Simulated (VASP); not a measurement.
Input:

```cif
data_Sr
_chemical_formula_sum 'Sr1'
_space_group_name_H-M_alt 'P 1'
_space_group_IT_number 1
_cell_length_a 4.31020
_cell_length_b 4.31020
_cell_length_c 4.31020
_cell_angle_alpha 60.000
_cell_angle_beta 60.000
_cell_angle_gamma 60.000
loop_
_space_group_symop_operation_xyz
  'x, y, z'
loop_
_atom_site_label
_atom_site_type_symbol
_atom_site_fract_x
_atom_site_fract_y
_atom_site_fract_z
_atom_site_occupancy
Sr1 Sr 0.00000 0.00000 0.00000 1
```

The numbers are results of r2SCAN meta-GGA, VASP's PBE PAW potentials (set 64) (plane waves; VASP), not measurements. Numerical set-up: 480 eV cut-off, 10×10×10 Γ-centred mesh, first-order Methfessel-Paxton smearing of 0.10 eV, potentials Sr_sv.

Each relaxation starts from this cell; other phases were not tried.

Task: The cell is relaxed at 2 GPa. What happens?

Result: The volume per atom goes from 56.62 to 49.13 Å³ (-13.2 %), and the conventional cubic cell (four atoms; the input is the primitive cell) becomes a = 5.8140 Å, b = 5.8140 Å, c = 5.8140 Å, α = 90.00°, β = 90.00°, γ = 90.00°, space group Fm-3m.

Task: The cell is relaxed at 5 GPa. What happens?

Result: The volume per atom goes from 56.62 to 42.74 Å³ (-24.5 %), and the conventional cubic cell becomes a = b = c = 5.550 Å, α = β = γ = 90.00°, space group Fm-3m.

Failed runs are left out, and for metals the shear rows, which the mesh's noise covers.

The compound is Sr in the fcc structure.
